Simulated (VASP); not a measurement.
# CoGe (P4/mmm) in VASP: a series of runs

CoGe is run at these levels: PBEsol; tasks: single point.

Program: VASP 6.6.1. These are calculated values, not measurements. Logs are shortened: lines on timing, memory, paths and dates and some standing lists are left out, and cuts for length are marked.

## 1. The cell of the first run

Symmetry: P4/mmm, No. 123, tetragonal system. Conventional cell: a = 2.862 Å, b = 2.862 Å, c = 2.892 Å, α = 90.00°, β = 90.00°, γ = 90.00°. Co (site symmetry 4/mmm) has 8 Ge at 2.49 Å and 6 Co at 2.86 to 2.89 Å within 3.3 Å. Ge (site symmetry 4/mmm) has 8 Co at 2.49 Å and 6 Ge at 2.86 to 2.89 Å within 3.3 Å.

## 2. Single point, PBEsol, collinear spin, ferromagnetic start

INCAR

```
  PREC = Accurate
  ENCUT = 520
  EDIFF = 1E-6
  ISMEAR = 0
  SIGMA = 0.1
  LREAL = F
  LASPH = T
  NELM = 150
  ALGO = Normal
  ISIF = 2
  LWAVE = F
  LCHARG = F
  ISPIN = 2
  MAGMOM = 0.45 -0.01
  LORBIT = 11
  NUPDOWN = 0.38
  LMAXMIX = 4
  GGA = PS
  NBANDS = 22
```

KPOINTS

```
regular mesh
0
Gamma
  14 14 14
```

POSCAR

```
CoGe
1.0
    2.8616934354      0.0000000000      0.0000000000
    0.0000000000      2.8616934354      0.0000000000
    0.0000000000      0.0000000000      2.8919110618
Co Ge
1 1
Direct
    0.0000000000      0.0000000000      0.0000000000
    0.5000000000      0.5000000000      0.5000000000
```

Potentials or basis: VASP PAW PBE potentials, release 64 (Co, Ge_d).

On the command line:

```
> cat potpaw_PBE.64/Co/POTCAR potpaw_PBE.64/Ge_d/POTCAR > POTCAR
> mpirun -np 1 vasp_std > vasp.out
```

OUTCAR:

```text
PREC = Accurate
   ENCUT = 520
   EDIFF = 1E-6
   ISMEAR = 0
   LREAL = F
   LASPH = T
   NELM = 150
   ISIF = 2
   ISPIN = 2
   LORBIT = 11
   NUPDOWN = 0.38
   GGA = PS

 ion  position               nearest neighbor table
   1  0.000  0.000  0.000-   2 2.49   2 2.49   2 2.49   2 2.49   2 2.49   2 2.49   2 2.49   2 2.49

   2  0.500  0.500  0.500-   1 2.49   1 2.49   1 2.49   1 2.49   1 2.49   1 2.49   1 2.49   1 2.49

  LATTYP: Found a simple tetragonal cell.
 ALAT       =     2.8616934354
 C/A-ratio  =     1.0105593513

  Lattice vectors:

 A1 = (   2.8616934354,   0.0000000000,   0.0000000000)
 A2 = (   0.0000000000,   2.8616934354,   0.0000000000)
 A3 = (   0.0000000000,   0.0000000000,   2.8919110618)

Analysis of symmetry for initial positions (statically):
=====================================================================
 Subroutine PRICEL returns:
 Original cell was already a primitive cell.

 Routine SETGRP: Setting up the symmetry group for a
 simple tetragonal supercell.

 Subroutine GETGRP returns: Found 16 space group operations
 (whereof 16 operations were pure point group operations)
 out of a pool of 16 trial point group operations.

The static configuration has the point symmetry D_4h.

Analysis of symmetry for dynamics (positions and initial velocities):
=====================================================================
 Subroutine PRICEL returns:
 Original cell was already a primitive cell.

 Routine SETGRP: Setting up the symmetry group for a
 simple tetragonal supercell.

 Subroutine GETGRP returns: Found 16 space group operations
 (whereof 16 operations were pure point group operations)
 out of a pool of 16 trial point group operations.

The dynamic configuration has the point symmetry D_4h.

Analysis of structural, dynamic, and magnetic symmetry:
=====================================================================
 Subroutine PRICEL returns:
 Original cell was already a primitive cell.

 Routine SETGRP: Setting up the symmetry group for a
 simple tetragonal supercell.

 Subroutine GETGRP returns: Found 16 space group operations
 (whereof 16 operations were pure point group operations)
 out of a pool of 16 trial point group operations.

The overall configuration has the point symmetry D_4h.

 Subroutine INISYM returns: Found 16 space group operations
 (whereof 16 operations are pure point group operations),
 and found     1 'primitive' translations

----------------------------------------------------------------------------------------

                                     Primitive cell

  volume of cell :      23.6827

  direct lattice vectors                    reciprocal lattice vectors
     2.861693435  0.000000000  0.000000000     0.349443441  0.000000000  0.000000000
     0.000000000  2.861693435  0.000000000     0.000000000  0.349443441  0.000000000
     0.000000000  0.000000000  2.891911062     0.000000000  0.000000000  0.345792100

  length of vectors
     2.861693435  2.861693435  2.891911062     0.349443441  0.349443441  0.345792100

  position of ions in fractional coordinates (direct lattice)
     0.000000000  0.000000000  0.000000000
     0.500000000  0.500000000  0.500000000

  ion indices of the primitive-cell ions
   primitive index   ion index
                 1           1
                 2           2

----------------------------------------------------------------------------------------

 KPOINTS: regular mesh

Automatic generation of k-mesh.
 Grid dimensions read from file:
 generate k-points for:   14   14   14

 Generating k-lattice:

  Cartesian coordinates                     Fractional coordinates (reciprocal lattice)
     0.024960246  0.000000000  0.000000000     0.071428571  0.000000000  0.000000000
     0.000000000  0.024960246  0.000000000     0.000000000  0.071428571  0.000000000
     0.000000000  0.000000000  0.024699436     0.000000000  0.000000000  0.071428571

  Length of vectors
     0.024960246  0.024960246  0.024699436

  Shift w.r.t. Gamma in fractional coordinates (k-lattice)
     0.000000000  0.000000000  0.000000000

 Subroutine IBZKPT returns following result:
 ===========================================

 Found    288 irreducible k-points:

 Following reciprocal coordinates:
            Coordinates               Weight
  0.000000  0.000000  0.000000      1.000000
  0.071429  0.000000  0.000000      4.000000
  0.142857  0.000000  0.000000      4.000000
  0.214286  0.000000  0.000000      4.000000
  0.285714  0.000000  0.000000      4.000000
  0.357143  0.000000  0.000000      4.000000
[... 16 lines left out ...]
  0.285714  0.214286  0.000000      8.000000
  0.357143  0.214286  0.000000      8.000000
 [... further k-points ...]
   k-points           NKPTS =    288   k-points in BZ     NKDIM =    288   number of bands    NBANDS=     22
   number of dos      NEDOS =    301   number of ions     NIONS =      2
   total plane-waves  NPLWV =  13824
   dimension x,y,z NGX =    24 NGY =   24 NGZ =   24
   dimension x,y,z NGXF=    48 NGYF=   48 NGZF=   48
   ions per type =               1   1
   NGX,Y,Z   is equivalent  to a cutoff of  13.94, 13.94, 13.80 a.u.
   NGXF,Y,Z  is equivalent  to a cutoff of  27.88, 27.88, 27.59 a.u.
 SYSTEM =  unknown system
   PREC   = accura    normal or accurate (medium, high low for compatibility)
   ISTART =      0    job   : 0-new  1-cont  2-samecut
   ICHARG =      2    charge: 1-file 2-atom 10-const
   ISPIN  =      2    spin polarized calculation?
   LNONCOLLINEAR =      F non collinear calculations
   LSORBIT =      F    spin-orbit coupling
   LASPH  =      T    aspherical Exc in radial PAW
   ENCUT  =  520.0 eV  38.22 Ry    6.18 a.u.   5.32  5.32  5.38*2*pi/ulx,y,z
   NELM   =    150;   NELMIN=  2; NELMDL= -5     # of ELM steps
   EDIFF  = 0.1E-05   stopping-criterion for ELM
   LREAL  =      F    real-space projection
   EDIFFG = 0.1E-04   stopping-criterion for IOM
   NSW    =      0    number of steps for IOM
   IBRION =     -1    ionic relax: 0-MD 1-quasi-New 2-CG
   NFREE  =      0    steps in history (QN), initial steepest desc. (CG)
   ISIF   =      2    stress and relaxation
   ISYM   =      2    0-nonsym 1-usesym 2-fastsym
   POTIM  = 0.5000    time-step for ionic-motion
   TEBEG  =    0.0;   TEEND  =   0.0 temperature during run
   PSTRESS=    0.0 pullay stress
   NELECT =      23.0000    total number of electrons
   NUPDOWN=       0.3800    fix difference up-down
   EMIN   =  10.00;   EMAX   =-10.00  energy-range for DOS
   EFERMI =   0.00;   METHOD = LEGACY
   ISMEAR =     0;   SIGMA  =   0.10  broadening in eV -4-tet -1-fermi 0-gaus
   EFERMI_NEDOS =   21; number of points for ismear=-14 and -15
   IALGO  =     38    algorithm
   IMIX   =      4    mixing-type and parameters
     AMIX     =   0.40;   BMIX     =  1.00
     AMIX_MAG =   1.60;   BMIX_MAG =  1.00
  volume/ion in A,a.u.               =      11.84        79.91
  Fermi-wavevector in a.u.,A,eV,Ry     =   1.621214  3.063651 35.760674  2.628335
  Thomas-Fermi vector in A             =   2.715027
   LORBIT       =     11    0 simple, 1 ext, 2 COOP (PROOUT), +10 PAW based schemes
   GGA     = PS    functional components
   LHFCALC =     F    Hartree Fock is set to
   AEXX    =    0.0000 exact exchange contribution
   IVDW    =     0    specifies the selected vdW correction
   LEPSILON=     F    determine dielectric tensor
   LRPA    =     F    only Hartree local field effects (RPA)
 spin polarized calculation
 Gauss-broadening in eV      SIGMA  =   0.10
  energy-cutoff  :      520.00
  volume of cell :       23.68
 maximum number of plane-waves:       655
 NGX is ok and might be reduce to    24
   NGX = 11   NGY = 11   NGZ = 11

 number of electron      22.9999995 magnetization       0.3799727

 Free energy of the ion-electron system (eV)
  ---------------------------------------------------
  ext. energy  EPLUGINS =         0.00000000
  ---------------------------------------------------
  free energy    TOTEN  =       -12.88720220 eV

  energy without entropy =      -12.87361794  energy(sigma->0) =      -12.88041007

 E-fermi :  11.1022     XC(G=0): -13.5420

 val. band max:       11.0961927996   @ k =   0.3571   0.3571   0.0000
 cond. band min:      10.9615760763   @ k =   0.2143   0.0000   0.2857
 fundamental gap:     -0.1346167233
 Fermi energy:        10.9583063725

 spin component 1

 k-point     1 :       0.0000    0.0000    0.0000
  band No.  band energies     occupation
      1     -14.0081      1.00000
      2     -13.9983      1.00000
      3     -13.8608      1.00000
      4     -13.8608      1.00000
      5     -13.8607      1.00000
      6      -3.2363      1.00000
[... 14 lines left out ...]
     21      33.8010      0.00000
     22      34.0242      0.00000

 k-point     2 :       0.0714    0.0000    0.0000
  band No.  band energies     occupation
      1     -14.0038      1.00000
      2     -13.9952      1.00000
      3     -13.8630      1.00000
      4     -13.8629      1.00000
      5     -13.8605      1.00000
      6      -3.1423      1.00000
[... 14 lines left out ...]
     21      33.0762      0.00000
     22      33.3211      0.00000

 k-point     3 :       0.1429    0.0000    0.0000
  band No.  band energies     occupation
      1     -13.9993      1.00000
      2     -13.9789      1.00000
      3     -13.8690      1.00000
      4     -13.8688      1.00000
      5     -13.8596      1.00000
      6      -2.8616      1.00000
[... 14 lines left out ...]
     21      31.3882      0.00000
     22      33.6190      0.00000
[... 476 lines left out ...]
 k-point    23 :       0.2857    0.2143    0.0000
  band No.  band energies     occupation
      1     -13.9596      1.00000
      2     -13.9110      1.00000
      3     -13.8975      1.00000
      4     -13.8870      1.00000
      5     -13.8753      1.00000
      6      -0.9874      1.00000
[... 14 lines left out ...]
     21      29.6422      0.00000
     22      32.0595      0.00000

 k-point    24 :       0.3571    0.2143    0.0000
  band No.  band energies     occupation
      1     -13.9560      1.00000
      2     -13.9220      1.00000
      3     -13.8961      1.00000
      4     -13.8748      1.00000
      5     -13.8714      1.00000
      6      -0.2548      1.00000
[... 14 lines left out ...]
     21      31.4414      0.00000
     22      33.1327      0.00000

 [... further k-points ...]

 spin component 2

 k-point     1 :       0.0000    0.0000    0.0000
  band No.  band energies     occupation
      1     -14.0105      1.00000
      2     -14.0011      1.00000
      3     -13.8637      1.00000
      4     -13.8637      1.00000
      5     -13.8631      1.00000
      6      -3.2423      1.00000
[... 14 lines left out ...]
     21      33.8599      0.00000
     22      34.0941      0.00000

 k-point     2 :       0.0714    0.0000    0.0000
  band No.  band energies     occupation
      1     -14.0062      1.00000
      2     -13.9979      1.00000
      3     -13.8659      1.00000
      4     -13.8652      1.00000
      5     -13.8634      1.00000
      6      -3.1484      1.00000
[... 14 lines left out ...]
     21      33.1404      0.00000
     22      33.3375      0.00000

 k-point     3 :       0.1429    0.0000    0.0000
  band No.  band energies     occupation
      1     -14.0019      1.00000
      2     -13.9815      1.00000
      3     -13.8719      1.00000
      4     -13.8712      1.00000
      5     -13.8624      1.00000
      6      -2.8678      1.00000
[... 14 lines left out ...]
     21      31.4463      0.00000
     22      33.6569      0.00000
[... 476 lines left out ...]
 k-point    23 :       0.2857    0.2143    0.0000
  band No.  band energies     occupation
      1     -13.9624      1.00000
      2     -13.9135      1.00000
      3     -13.8998      1.00000
      4     -13.8899      1.00000
      5     -13.8782      1.00000
      6      -0.9937      1.00000
[... 14 lines left out ...]
     21      29.6593      0.00000
     22      32.1128      0.00000

 k-point    24 :       0.3571    0.2143    0.0000
  band No.  band energies     occupation
      1     -13.9588      1.00000
      2     -13.9244      1.00000
      3     -13.8990      1.00000
      4     -13.8777      1.00000
      5     -13.8737      1.00000
      6      -0.2609      1.00000
[... 14 lines left out ...]
     21      31.4643      0.00000
     22      33.1736      0.00000

 [... further k-points ...]

------------------------ aborting loop because EDIFF is reached ----------------------------------------

  FORCE on cell =-STRESS in cart. coord.  units (eV):
  Direction    XX          YY          ZZ          XY          YZ          ZX
  --------------------------------------------------------------------------------------
  -------------------------------------------------------------------------------------
  Total        0.0899574      0.0899574      0.1566853      0.0000000      0.0000000     -0.0000000
  in kB        6.0857782      6.0857782     10.6000444      0.0000000      0.0000000     -0.0000000
  external PRESSURE =       7.5905336 kB  Pullay stress =       0.0000000 kB

 VOLUME and BASIS-vectors are now :
 -----------------------------------------------------------------------------
  energy-cutoff  :      520.00
  volume of cell :       23.68
      direct lattice vectors                 reciprocal lattice vectors
     2.861693435  0.000000000  0.000000000     0.349443441  0.000000000  0.000000000
     0.000000000  2.861693435  0.000000000     0.000000000  0.349443441  0.000000000
     0.000000000  0.000000000  2.891911062     0.000000000  0.000000000  0.345792100

 POSITION                                       TOTAL-FORCE (eV/Angst)
 -----------------------------------------------------------------------------------
      0.00000      0.00000      0.00000         0.000000      0.000000      0.000000
      1.43085      1.43085      1.44596         0.000000      0.000000      0.000000
 -----------------------------------------------------------------------------------
    total drift:                                0.000000      0.000000     -0.000000

  FREE ENERGIE OF THE ION-ELECTRON SYSTEM (eV)
  ---------------------------------------------------
  free  energy   TOTEN  =       -12.8872022014 eV

  energy  without entropy=      -12.8736179424  energy(sigma->0) =      -12.88041007

 total charge

# of ion       s       p       d       tot
------------------------------------------
    1        0.398   0.481   7.557   8.436
    2        1.110   1.222  10.140  12.472
--------------------------------------------------
tot          1.507   1.703  17.697  20.907

 magnetization (x)

# of ion       s       p       d       tot
------------------------------------------
    1        0.005  -0.003   0.401   0.403
    2       -0.002  -0.003  -0.006  -0.011
--------------------------------------------------
tot          0.003  -0.006   0.394   0.391
```

It took 2.8 min on 1 thread of Oxide Virtual Turin-like, shared host; peak memory 0.3 GiB.

Results:

```
Free energy                                           : -12.8872 eV
Pressure                                              : 0.8 GPa
Net moment                                            : 0.38 μB per cell
Site moments                                          : Co +0.40; Ge -0.01 μB
Valence electrons inside the program's atomic spheres : Co 8.44; Ge 12.47
```

Stress tensor (GPa, compression positive):
```
0.61 0.00 0.00
0.00 0.61 0.00
0.00 0.00 1.06
```

Caveat: the PAW data sets were made with another functional, which shifts forces and pressure a little; the total moment is fixed, so each spin has its own Fermi level and the state may be an excited one.

## 3. Single point, PBEsol, collinear spin, ferromagnetic start

INCAR

```
SYSTEM = CoGe
PREC = Accurate ; ENCUT = 520
EDIFF = 1E-6 ; ISMEAR = 0
SIGMA = 0.1 ; LREAL = .FALSE.
LASPH = .TRUE. ; NELM = 150
ALGO = Fast ; ISIF = 2
LWAVE = .FALSE. ; LCHARG = .TRUE.
ISPIN = 2 ; MAGMOM = 0.83 0.01
LORBIT = 11 ; NUPDOWN = 0.75
LMAXMIX = 4 ; GGA = PS
LELF = .TRUE. ; LVHAR = .TRUE.
NBANDS = 22
```

KPOINTS

```
regular mesh
0
G
  14 14 14
  0 0 0
```

POSCAR is that of step 2.

Potentials or basis: VASP PAW PBE potentials, release 64 (Co, Ge_d).

On the command line:

```
> cat potpaw_PBE.64/Co/POTCAR potpaw_PBE.64/Ge_d/POTCAR > POTCAR
> mpirun -np 1 vasp_std > vasp.out
```

Wall time 4.6 min (1 thread of Oxide Virtual Turin-like, shared host); peak memory 0.3 GiB.

It converged, with:

- Free energy: -12.8990 eV
- Pressure: 2.5 GPa
- Net moment: 0.75 μB per cell
- Site moments: Co +0.74; Ge +0.01 μB
- Valence electrons inside the program's atomic spheres: Co 8.42; Ge 12.48

Stress tensor (GPa, compression positive):
```
2.73 0.00 0.00
0.00 2.73 0.00
0.00 0.00 2.13
```

Caveat: the PAW data sets were made with another functional, which shifts forces and pressure a little; the total moment is fixed, so each spin has its own Fermi level and the state may be an excited one.

(Part 1 of 2 ends here.)
